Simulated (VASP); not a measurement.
These are vdW-DF-cx, VASP's PBE PAW potentials (set 64) (plane waves; VASP 6.6.1) values and carry that method's errors.

A VASP calculation is set up with these files.

INCAR:
```
! general
SYSTEM  =Ag
PREC    =Accurate
ENCUT   =520
LREAL   =F
LASPH   =T

! electronic loop
EDIFF   =1E-6
NELM    =100
ALGO    =Normal
LMAXMIX =4

! smearing
ISMEAR  =1
SIGMA   =0.1

! functional
GGA     =CX
LUSE_VDW=T
AGGAC   =0.0

! ions
IBRION  =2
NSW     =60
ISIF    =3
EDIFFG  =-0.01

! output
LWAVE   =F
LCHARG  =F
```

**KPOINTS**
```
kpoints
0
gamma
14 14 14
0 0 0
```

### POSCAR
```
Ag
1
   -0.0000000000     2.0293366583     2.0293366583
    2.0293366583    -0.0000000000     2.0293366583
    2.0293366583     2.0293366583     0.0000000000
Ag
1
Direct
  0.0000000000   0.0000000000   0.0000000000
```

POTCAR, in this order: Ag (PBE.64 set). Program: vasp_std.

The resulting files:

File OSZICAR:
```
       N       E                     dE             d eps       ncg     rms          rms(c)
DAV:   1     0.462699212179E+02    0.46270E+02   -0.57435E+03  1952   0.111E+03
DAV:   2     0.173720733043E+00   -0.46096E+02   -0.43671E+02  1919   0.205E+02
DAV:   3    -0.184814796766E+00   -0.35854E+00   -0.35845E+00  2221   0.223E+01
DAV:   4    -0.185648747388E+00   -0.83395E-03   -0.83394E-03  2103   0.964E-01
DAV:   5    -0.185654315442E+00   -0.55681E-05   -0.55691E-05  2142   0.717E-02    0.568E+00
DAV:   6     0.117555656381E+00    0.30321E+00   -0.14238E+00  1899   0.130E+01    0.342E+00
DAV:   7     0.128125933652E+00    0.10570E-01   -0.15081E-02  2011   0.134E+00    0.191E+00
DAV:   8     0.131891234333E+00    0.37653E-02   -0.75927E-04  1940   0.282E-01    0.909E-02
DAV:   9     0.131882345539E+00   -0.88888E-05   -0.75882E-06  2189   0.250E-02    0.120E-02
DAV:  10     0.131876689043E+00   -0.56565E-05   -0.37650E-06  2047   0.234E-02    0.627E-03
DAV:  11     0.131876923519E+00    0.23448E-06   -0.82790E-08   998   0.312E-03
   1 F= 0.13187692E+00 E0= 0.13185488E+00  d E =0.131877E+00
```

File OUTCAR:
```
------------------------ aborting loop because EDIFF is reached ----------------------------------------
  FORCE on cell =-STRESS in cart. coord.  units (eV):
  Direction    XX          YY          ZZ          XY          YZ          ZX
  --------------------------------------------------------------------------------------
  Total        0.0014739      0.0014739      0.0014739      0.0000000      0.0000000      0.0000000
  in kB        0.1412825      0.1412825      0.1412825      0.0000000      0.0000000      0.0000000
  external PRESSURE =       0.1412825 kB  Pullay stress =       0.0000000 kB
  volume of cell :       16.71
      direct lattice vectors                 reciprocal lattice vectors
     0.000000000  2.029336658  2.029336658    -0.246385930  0.246385930  0.246385930
     2.029336658  0.000000000  2.029336658     0.246385930 -0.246385930  0.246385930
     2.029336658  2.029336658  0.000000000     0.246385930  0.246385930 -0.246385930
 POSITION                                       TOTAL-FORCE (eV/Angst)
 -----------------------------------------------------------------------------------
      0.00000      0.00000      0.00000         0.000000     -0.000000      0.000000
 -----------------------------------------------------------------------------------
    total drift:                               -0.000000      0.000000     -0.000000
  FREE ENERGIE OF THE ION-ELECTRON SYSTEM (eV)
  ---------------------------------------------------
  free  energy   TOTEN  =         0.1318769235 eV

  energy  without entropy=        0.1318108031  energy(sigma->0) =        0.13185488

 reached required accuracy - stopping structural energy minimisation
```
(Selected blocks of OUTCAR.)

### OUTCAR
```
 val. band max:        8.3981359627   @ k =   0.5000   0.0714   0.0000

 cond. band min:       8.5307554654   @ k =   0.5000   0.2143   0.0714


 Fermi energy:         8.4759958105

 k-point     1 :       0.0000    0.0000    0.0000
  band No.  band energies     occupation
      1       0.5936      2.00000
      2       3.6758      2.00000
      3       3.6758      2.00000
      4       3.6758      2.00000
      5       4.7525      2.00000
      6       4.7525      2.00000
      7      24.6624      0.00000
      8      28.2744      0.00000
      9      28.2744      0.00000

 k-point     2 :       0.0714    0.0000    0.0000
  band No.  band energies     occupation
      1       0.7553      2.00000
      2       3.6381      2.00000
      3       3.7211      2.00000
      4       3.7211      2.00000
      5       4.7353      2.00000
      6       4.7353      2.00000
      7      24.6916      0.00000
      8      27.0200      0.00000
      9      28.3503      0.00000

 k-point     3 :       0.1429    0.0000    0.0000
  band No.  band energies     occupation
      1       1.2080      2.00000
      2       3.5700      2.00000
      3       3.8254      2.00000
      4       3.8254      2.00000
      5       4.7154      2.00000
      6       4.7154      2.00000
      7      23.7748      0.00000
      8      25.6572      0.00000
      9      28.5104      0.00000

 k-point     4 :       0.2143    0.0000    0.0000
  band No.  band energies     occupation
      1       1.7905      2.00000
      2       3.6620      2.00000
      3       3.8918      2.00000
      4       3.8918      2.00000
      5       4.7869      2.00000
      6       4.7869      2.00000
      7      21.2096      0.00000
      8      25.4602      0.00000
      9      28.5363      0.00000

 k-point     5 :       0.2857    0.0000    0.0000
  band No.  band energies     occupation
      1       2.1161      2.00000
      2       3.8514      2.00000
      3       3.8514      2.00000
...
```

The crystal is elemental Ag in the fcc structure. It is a metal with no gap: the band maximum and minimum in OUTCAR are only the levels on this k-mesh nearest the Fermi energy. It was relaxed first. The start is the result of an earlier pass.
